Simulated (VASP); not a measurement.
```
CELL_PARAMETERS angstrom
      1.73872    -3.01154     0.00000
      1.73872     3.01154     0.00000
      0.00000     0.00000     5.89738
ATOMIC_POSITIONS crystal
  Ti 0.00000 0.00000 0.00000
  Se 0.36209 0.69542 0.26195
  Se 0.66667 0.33333 0.73805
```

The numbers are results of PBEsol GGA, VASP's PBE PAW potentials (set 64) (plane waves; VASP), not measurements. Numerical set-up: 480 eV cut-off, 10×10×6 Γ-centred mesh, first-order Methfessel-Paxton smearing of 0.10 eV, potentials Ti_sv Se.

Without a dispersion term in the relaxation, distances and binding between the weakly bound layers, chains or molecules are unreliable, and so is what depends on them.

### Question
Which forces act on the atoms, in eV/Å?

### Answer

```tsv
atom	Fx	Fy	Fz
Ti1	0.207	-0.029	-0.068
Se2	-0.388	0.033	0.061
Se3	0.181	-0.005	0.007
```

### Question
Give the stress tensor in GPa (positive for a compressed cell).

### Answer

```
 0.21  -0.65  -2.07
-0.65   0.24   0.17
-2.07   0.17   0.56
```
The pressure is its mean diagonal, 0.34 GPa.

The compound is TiSe2 in the 1T layered structure. This cell was strained or had an atom moved on purpose.
